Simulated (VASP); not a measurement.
Level of theory: RPBE GGA, VASP's PBE PAW potentials (set 64) (plane waves; VASP).

The input files of a VASP run:

File POSCAR:
```
Eu
1.0
 -2.2916264226   2.2916264226   2.2916264226
  2.2916264226  -2.2916264226   2.2916264226
  2.2916264226   2.2916264226  -2.2916264226
Eu
1
direct
  0.0000000000   0.0000000000   0.0000000000
```

**KPOINTS**
```
k-points along high-symmetry lines
15
Line-mode
Reciprocal
  0.000000   0.000000   0.000000 ! GAMMA
  0.500000  -0.500000   0.500000 ! H

  0.500000  -0.500000   0.500000 ! H
  0.000000  -0.000000   0.500000 ! N

  0.000000  -0.000000   0.500000 ! N
  0.000000   0.000000   0.000000 ! GAMMA

  0.000000   0.000000   0.000000 ! GAMMA
  0.250000   0.250000   0.250000 ! P

  0.250000   0.250000   0.250000 ! P
  0.500000  -0.500000   0.500000 ! H

  0.250000   0.250000   0.250000 ! P
  0.000000  -0.000000   0.500000 ! N
```

### INCAR
```
ALGO  =  Normal
EDIFF  =  1E-7
ENCUT  =  520
GGA  =  RP
ICHARG  =  11
ISMEAR  =  0
LASPH  =  .TRUE.
LCHARG  =  .FALSE.
LMAXMIX  =  6
LORBIT  =  11
LREAL  =  .FALSE.
LWAVE  =  .FALSE.
NELM  =  100
PREC  =  Accurate
SIGMA  =  0.05
SYSTEM  =  Eu
```

POTCAR, in this order: Eu_2 (PBE.64 set). Program: vasp_std. Read from the step before: CHGCAR.

Output

**OSZICAR**
```
       N       E                     dE             d eps       ncg     rms          rms(c)
DAV:   1     0.102437762621E+02    0.10244E+02   -0.38298E+03  1504   0.800E+02
DAV:   2    -0.155707477663E+01   -0.11801E+02   -0.11407E+02  2064   0.108E+02
DAV:   3    -0.179454132871E+01   -0.23747E+00   -0.22483E+00  2080   0.107E+01
DAV:   4    -0.179715025475E+01   -0.26089E-02   -0.26073E-02  2184   0.136E+00
DAV:   5    -0.179715863992E+01   -0.83852E-05   -0.83853E-05  2120   0.709E-02
DAV:   6    -0.179715865317E+01   -0.13243E-07   -0.13032E-07  2176   0.382E-03
   1 F= -.17971587E+01 E0= -.17966945E+01  d E =-.928393E-03
```

OUTCAR:
```
 val. band max:        1.6526735771   @ k =   0.4107  -0.2321   0.4107

 cond. band min:       1.7069157392   @ k =   0.1786   0.1786   0.3214



 k-point     1 :       0.0000    0.0000    0.0000
  band No.  band energies     occupation
      1     -17.3241      2.00000
      2     -17.3241      2.00000
      3     -17.3241      2.00000
      4      -2.1235      2.00000
      5       4.0405      0.00000
      6       4.0405      0.00000
      7       4.0405      0.00000
      8       5.5786      0.00000

 k-point     2 :       0.0357   -0.0357    0.0357
  band No.  band energies     occupation
      1     -17.3300      2.00000
      2     -17.3269      2.00000
      3     -17.3269      2.00000
      4      -2.0708      2.00000
      5       4.0190      0.00000
      6       4.0190      0.00000
      7       4.0678      0.00000
      8       5.4560      0.00000

 k-point     3 :       0.0714   -0.0714    0.0714
  band No.  band energies     occupation
      1     -17.3467      2.00000
      2     -17.3350      2.00000
      3     -17.3350      2.00000
      4      -1.9146      2.00000
      5       3.9633      0.00000
      6       3.9633      0.00000
      7       4.1496      0.00000
      8       5.1261      0.00000

 k-point     4 :       0.1071   -0.1071    0.1071
  band No.  band energies     occupation
      1     -17.3722      2.00000
      2     -17.3481      2.00000
      3     -17.3481      2.00000
      4      -1.6613      2.00000
      5       3.8950      0.00000
      6       3.8950      0.00000
      7       4.2846      0.00000
      8       4.6784      0.00000

 k-point     5 :       0.1429   -0.1429    0.1429
  band No.  band energies     occupation
      1     -17.4032      2.00000
      2     -17.3657      2.00000
      3     -17.3657      2.00000
      4      -1.3209      2.00000
      5       3.8397      0.00000
      6       3.8397      0.00000
      7       4.1820      0.00000
      8       4.4707      0.00000
...
```

The 4f electrons are frozen in the core of the lanthanide potential, so the 4f levels and their magnetism are missing. Eu is a metal: the "val. band max" and "cond. band min" lines only give levels next to the Fermi level at the sampled k-points, not the edges of a gap. The density is held fixed in this step, so its total energy and stress have no physical meaning.

The crystal is elemental Eu in the bcc structure, run without spin polarisation. It was relaxed first.
